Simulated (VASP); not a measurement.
A cell of V (bcc) near equilibrium:

```
CELL_PARAMETERS angstrom
     -1.49397     1.49397     1.49397
      1.49397    -1.49397     1.49397
      1.49397     1.49397    -1.49397
ATOMIC_POSITIONS crystal
  V  0.00000 0.00000 0.00000
```

All values below come from PBE GGA, VASP's PBE PAW potentials (set 64) (plane waves; VASP).

```json
[
 {"run": "as it is", "ΔE (meV/atom)": "0.0", "σxx": "1.63", "σyy": "1.63", "σzz": "1.63", "largest shear component, with its sign (GPa)": "0.00", "largest force (eV/Å)": "0.000"},
 {"run": "after one change", "ΔE (meV/atom)": "7.4", "σxx": "4.88", "σyy": "6.83", "σzz": "4.88", "largest shear component, with its sign (GPa)": "0.00", "largest force (eV/Å)": "0.000"}
]
```
Stress is in GPa, positive when the cell is compressed.

Task: Which change was made?
A. biaxial strain of -2.0 % in the xy plane
B. biaxial strain of +1.5 % in the xy plane
C. uniaxial strain of -2.0 % along y
D. biaxial strain of -1.5 % in the yz plane

Result: C, uniaxial strain of -2.0 % along y

The compound is V in the bcc structure. The run is not spin-polarised, so no magnetic state was tried.
